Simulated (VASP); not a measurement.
All values below come from PBE GGA, VASP's PBE PAW potentials (set 64) (plane waves; VASP).

A VASP calculation is set up with these files.

### KPOINTS
```
K-points
0
gamma
  6 6 6
```

INCAR:
```
SYSTEM = K2S
PREC = Accurate
ENCUT = 480
EDIFF = 1E-7
NELM = 100
ALGO = Normal
LREAL = .FALSE.
LASPH = .TRUE.
ISMEAR = 0
SIGMA = 0.05
GGA = PE
LWAVE = .FALSE.
LCHARG = .FALSE.
ISIF = 2
```

### POSCAR
```
K2S
3.729730
  0.0000000000   0.9999999525   0.9999999525
  0.9999999525   0.0000000000   0.9999999525
  0.9999999525   0.9999999525   0.0000000000
K S
2 1
Cart
  0.4999999762   0.4798912820   0.4999999762
  1.4999999287   1.4999999287   1.4999999287
  0.9999999525   0.9999999525   0.0000000000
```

POTCAR, in this order: K_sv S (PBE.64 set). Program: vasp_std.

What VASP printed:

OSZICAR:
```
       N       E                     dE             d eps       ncg     rms          rms(c)
DAV:   1     0.153850711115E+03    0.15385E+03   -0.10756E+04  1472   0.121E+03
DAV:   2     0.646533160632E+00   -0.15320E+03   -0.15101E+03  1720   0.329E+02
DAV:   3    -0.106186319986E+02   -0.11265E+02   -0.11216E+02  2848   0.718E+01
DAV:   4    -0.108572725708E+02   -0.23864E+00   -0.23859E+00  2064   0.976E+00
DAV:   5    -0.108692460877E+02   -0.11974E-01   -0.11973E-01  2488   0.137E+00    0.518E+00
DAV:   6    -0.947894210130E+01    0.13903E+01   -0.42527E+00  1824   0.869E+00    0.456E+00
DAV:   7    -0.939863302734E+01    0.80309E-01   -0.11095E+00  1880   0.386E+00    0.361E+00
DAV:   8    -0.941618968809E+01   -0.17557E-01   -0.23712E-01  1616   0.210E+00    0.554E-01
DAV:   9    -0.941019157808E+01    0.59981E-02   -0.69980E-02  1992   0.909E-01    0.519E-01
DAV:  10    -0.941552095666E+01   -0.53294E-02   -0.77415E-03  1504   0.406E-01    0.114E-01
DAV:  11    -0.941582041574E+01   -0.29946E-03   -0.25901E-03  1984   0.182E-01    0.402E-02
DAV:  12    -0.941608912610E+01   -0.26871E-03   -0.10162E-03  1528   0.118E-01    0.585E-02
DAV:  13    -0.941607677673E+01    0.12349E-04   -0.11730E-04  2280   0.352E-02    0.181E-02
DAV:  14    -0.941607647128E+01    0.30545E-06   -0.85084E-06  1688   0.104E-02    0.350E-03
DAV:  15    -0.941607660442E+01   -0.13314E-06   -0.31229E-07  1552   0.351E-03    0.216E-03
DAV:  16    -0.941607678375E+01   -0.17933E-06   -0.20488E-07  1320   0.215E-03    0.673E-04
DAV:  17    -0.941607679274E+01   -0.89890E-08   -0.19707E-08  1552   0.723E-04
   1 F= -.94160768E+01 E0= -.94160768E+01  d E =-.155221E-11
```

### OUTCAR
```
------------------------ aborting loop because EDIFF is reached ----------------------------------------
  FORCE on cell =-STRESS in cart. coord.  units (eV):
  Direction    XX          YY          ZZ          XY          YZ          ZX
  --------------------------------------------------------------------------------------
  Total        0.0446959      0.0462242      0.0446959      0.0000000      0.0000000      0.0905448
  in kB        0.6901063      0.7137031      0.6901063      0.0000000      0.0000000      1.3980161
  external PRESSURE =       0.6979719 kB  Pullay stress =       0.0000000 kB
  volume of cell :      103.77
      direct lattice vectors                 reciprocal lattice vectors
     0.000000000  3.729729823  3.729729823    -0.134057968  0.134057968  0.134057968
     3.729729823  0.000000000  3.729729823     0.134057968 -0.134057968  0.134057968
     3.729729823  3.729729823  0.000000000     0.134057968  0.134057968 -0.134057968
 POSITION                                       TOTAL-FORCE (eV/Angst)
 -----------------------------------------------------------------------------------
      1.86486      1.78986      1.86486         0.000000      0.121223      0.000000
      5.59459      5.59459      5.59459        -0.000000     -0.044018     -0.000000
      0.00000      0.00000      0.00000         0.000000     -0.077205      0.000000
 -----------------------------------------------------------------------------------
    total drift:                               -0.000000      0.000018     -0.000000
  FREE ENERGIE OF THE ION-ELECTRON SYSTEM (eV)
  ---------------------------------------------------
  free  energy   TOTEN  =        -9.4160767927 eV

  energy  without entropy=       -9.4160767927  energy(sigma->0) =       -9.41607679
```
(Selected blocks of OUTCAR.)

The compound is K2S in the antifluorite structure. This cell was strained or had an atom moved on purpose.
